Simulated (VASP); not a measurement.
OSZICAR of a VASP run on In31P31:

File OSZICAR:
```
       N       E                     dE             d eps       ncg     rms          rms(c)
DAV:   1    -0.305779573516E+03   -0.30578E+03   -0.14376E+01   312   0.701E+00    0.120E+01
DAV:   2    -0.305932112621E+03   -0.15254E+00   -0.74007E-01   360   0.149E+00    0.810E+00
DAV:   3    -0.305899647705E+03    0.32465E-01   -0.27423E-01   369   0.712E-01    0.481E+00
DAV:   4    -0.305885060613E+03    0.14587E-01   -0.38904E-02   345   0.386E-01    0.279E+00
DAV:   5    -0.305872784095E+03    0.12277E-01   -0.76606E-02   351   0.386E-01    0.152E+00
DAV:   6    -0.305876483640E+03   -0.36995E-02   -0.25150E-02   354   0.221E-01    0.792E-01
DAV:   7    -0.305871151824E+03    0.53318E-02   -0.17474E-02   405   0.208E-01    0.428E-01
DAV:   8    -0.305874365762E+03   -0.32139E-02   -0.16008E-02   363   0.111E-01    0.245E-01
DAV:   9    -0.305872055924E+03    0.23098E-02   -0.42902E-03   405   0.139E-01    0.115E-01
DAV:  10    -0.305873304290E+03   -0.12484E-02   -0.98376E-03   372   0.890E-02    0.123E-01
DAV:  11    -0.305872705432E+03    0.59886E-03   -0.10327E-03   381   0.837E-02    0.630E-02
DAV:  12    -0.305872906256E+03   -0.20082E-03   -0.46583E-03   372   0.707E-02    0.670E-02
DAV:  13    -0.305872928609E+03   -0.22353E-04   -0.45090E-04   372   0.464E-02    0.520E-02
DAV:  14    -0.305872817346E+03    0.11126E-03   -0.17575E-03   381   0.509E-02    0.323E-02
DAV:  15    -0.305872955910E+03   -0.13856E-03   -0.42434E-04   354   0.245E-02    0.427E-02
DAV:  16    -0.305872838022E+03    0.11789E-03   -0.51374E-04   390   0.345E-02    0.141E-02
DAV:  17    -0.305872929047E+03   -0.91025E-04   -0.38660E-04   363   0.162E-02    0.302E-02
DAV:  18    -0.305872868204E+03    0.60843E-04   -0.12142E-04   309   0.225E-02    0.109E-02
DAV:  19    -0.305872903914E+03   -0.35710E-04   -0.25401E-04   345   0.140E-02    0.196E-02
DAV:  20    -0.305872885953E+03    0.17962E-04   -0.28371E-05   261   0.138E-02    0.969E-03
DAV:  21    -0.305872893284E+03   -0.73315E-05   -0.12735E-04   318   0.114E-02    0.114E-02
DAV:  22    -0.305872892327E+03    0.95677E-06   -0.10055E-05   189   0.783E-03
   1 F= -.30587289E+03 E0= -.30586811E+03  d E =-.957172E-02
```

Task: Which electronic solver shows in the log?

Result: It is blocked Davidson (ALGO = Normal, or the opening steps of other solvers). The INCAR had ALGO = Normal.

Task: Can the final energy be trusted as converged?

Result: The calculation finished and met its thresholds. It stopped with EDIFF = 1E-5, NELM = 50 (HSE06 screened hybrid, plane waves, VASP's PBE PAW potentials (set 64)). The cell is charged, with a uniform compensating background. The supercell is sampled at Γ alone, which is coarse: total energies, pressure and levels can be off, energies of defects by several tenths of an eV.

The cell is a supercell with a defect, built from InP (zinc blende): vac_In-vac_P, charge +2. The cell's shape comes from a PBE relaxation. The run is not spin-polarised, so no state with unpaired spins was tried.
